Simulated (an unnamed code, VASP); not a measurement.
# KAgF2 in VASP and in the unnamed code

```xyz
4
Lattice="1.7940 0.9992 5.7318 -1.8572 1.1088 5.7318 0.0632 -2.1080 5.7318" Properties=species:S:1:pos:R:3 pbc="T T T"
K     1.7940    0.9992    5.7318
Ag    0.0000    0.0000    8.5976
F    -0.0497   -0.0038    4.1982
F     0.0497    0.0038   12.9971
```

Change from the starting cell: shear_xy strain -6.0%.

Alike in both runs: task single point; functional PBE; k mesh 8 × 8 × 8; occupations fermi-dirac, width 0.02 eV; no spin polarisation.

|  | VASP | unnamed code |
| --- | --- | --- |
| version | VASP 6.6.1 | unnamed code |
| potentials or method | VASP PAW PBE potentials, release 64 (K_sv, Ag, F) | plane waves, PAW |
| plane-wave cutoff (eV) | 520 | 420 |
| valence electrons in the cell | 34 | 42 |

The unnamed code gave:

| Property | Result |
| --- | --- |
| gap on the k mesh at the Fermi level (eV) | 1.69 |
| pressure (GPa) | 3.3 |
| largest component of the traceless stress (GPa) | 0.57 |
| rms of the force components (eV/Å) | 0.034 |

**Question.** Which values does VASP return?

**Answer.** gap on the k mesh at the Fermi level (eV): 1.67; pressure (GPa): 3.3; largest component of the traceless stress (GPa): 0.57; rms of the force components (eV/Å): 0.024.

Atom by atom the forces differ by 0.010 eV/Å (rms over components). With one functional, cell and mesh, what is left measures potentials, basis and numerics. The two sets of potentials don't hold the same shells in valence.

A k mesh can miss the band edges.

How long it took:

- unnamed code: 11 s of wall time on 4 threads of an Arm Neoverse N1, started by `dft run input.yaml --threads 4 --pin off --max-ram 3686MiB --backend cpu --events-out ev --progress --plain --runs-dir out`.

Each run was timed once on a shared host, so it is rough. A time includes anything else that the run computed. The unnamed code was a development build. These times show the scale of the cost.
